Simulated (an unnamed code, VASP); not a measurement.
**One calculation of SnH2C, two programs**

POSCAR

```
SnH2C
1.0
    3.5757277073      0.0000000000      0.0000000000
   -1.7878638536      3.0966710315      0.0000000000
    0.0000000000      0.0000000000     30.6317333360
C Sn H
1 1 2
Direct
    0.3333333333      0.6666666667      0.3371774672
    0.6666666667      0.3333333333      0.3155127345
    0.3333333333      0.6666666667      0.3729356987
    0.6666666667      0.3333333333      0.2593193414
```

The input INCAR.step1:

```
SYSTEM = SnH2C
ALGO     = Normal         ! electronic algorithm
DIPOL    = 0.5 0.5 0.321
EDIFF    = 1E-4           ! SCF threshold, eV
ENCUT    = 520            ! plane-wave cutoff, eV
GGA      = PE             ! functional
IDIPOL   = 3            
ISMEAR   = 0              ! smearing method
LASPH    = .True.         ! aspherical terms in the spheres
LCHARG   = .False.        ! write CHGCAR
LDIPOL   = .True.       
LREAL    = .False.        ! projectors in reciprocal space
LWAVE    = .True.         ! write WAVECAR
NBANDS   = 18             ! bands
NELM     = 100            ! most SCF steps
PREC     = Accurate       ! precision mode
SIGMA    = 0.01           ! smearing width, eV
```

Contents of INCAR.step2:

```
SYSTEM = SnH2C
ALGO     = Normal         ! electronic algorithm
DIPOL    = 0.5 0.5 0.321
EDIFF    = 1E-7           ! SCF threshold, eV
ENCUT    = 520            ! plane-wave cutoff, eV
IDIPOL   = 3            
ISIF     = 2              ! what is computed and relaxed
ISMEAR   = 0              ! smearing method
ISTART   = 1            
LASPH    = .True.         ! aspherical terms in the spheres
LCHARG   = .True.         ! write CHGCAR
LDIPOL   = .True.       
LELF     = .True.         ! ELF
LMIXTAU  = .True.       
LREAL    = .False.        ! projectors in reciprocal space
LVACPOTAV= .True.       
LVHAR    = .True.       
LWAVE    = .False.        ! write WAVECAR
METAGGA  = R2SCAN         ! meta-GGA
NBANDS   = 18             ! bands
NELM     = 100            ! most SCF steps
PREC     = Accurate       ! precision mode
SIGMA    = 0.01           ! smearing width, eV
```

File KPOINTS:

```
k-points
0
Gamma
  6 6 1
  0 0 0
```

Input for the unnamed code:

```yaml
crystal:
  lattice:
    - [3.5757277073, 0.0, 0.0]
    - [-1.7878638536, 3.0966710315, 0.0]
    - [0.0, 0.0, 30.631733336]
  atoms:
    - { symbol: C, position: [0.3333333333, 0.6666666667, 0.3371774672] }
    - { symbol: Sn, position: [0.6666666667, 0.3333333333, 0.3155127345] }
    - { symbol: H, position: [0.3333333333, 0.6666666667, 0.3729356987] }
    - { symbol: H, position: [0.6666666667, 0.3333333333, 0.2593193414] }
  periodic: [true, true, false]
kpoints:
  mp_grid: { grid: [6, 6, 1] }
hamiltonian:
  xc: r2scan
scf:
  occupations: { method: fixed }
  n_extra_bands: 5
output:
  forces: true
  stress: true
  eigenvalues: true
basis:
  ecutwfc: 500
```

Alike in both runs: task single point; functional r2SCAN; k mesh 6 × 6 × 1; no spin polarisation.

|  | VASP | unnamed code |
| --- | --- | --- |
| version | VASP 6.6.1 | unnamed code |
| potentials or method | VASP PAW PBE potentials, release 64 (C, Sn_d, H) | plane waves |
| plane-wave cutoff (eV) | 520 | 500 |
| occupations | gaussian, width 0.01 eV | fixed |
| valence electrons in the cell | 20 | 20 |

The unnamed code gave:

* gap on the k mesh at the Fermi level (eV): 2.60
* rms of the force components (eV/Å): 0.002

Estimate VASP's values.

gap on the k mesh at the Fermi level (eV): 2.61; rms of the force components (eV/Å): 0.029.

Atom by atom the forces differ by 0.028 eV/Å (rms over components).

Caveats: the PAW data sets were made with another functional, which shifts forces and pressure a little (VASP); spin-orbit coupling is left out, which moves the levels of the heavy elements.

How long it took:

|  | unnamed code | VASP |
| --- | --- | --- |
| wall time | 8.2 s | not given |
| run on | 4 threads | 1 core |
| processor | Arm Neoverse N1 | Intel Xeon 6975P-C (Granite Rapids) |
| launch command | `dft run input.yaml --threads 4 --pin off --max-ram 4608MiB --backend cpu --events-out ev --progress --plain --runs-dir out` | `mpirun -np 1 vasp_std > vasp.out` |

Each time is that of a single run on a host shared with other jobs, which can slow it. A run may also have computed things that aren't shown. The unnamed code was a development build. These times show the scale of the cost.
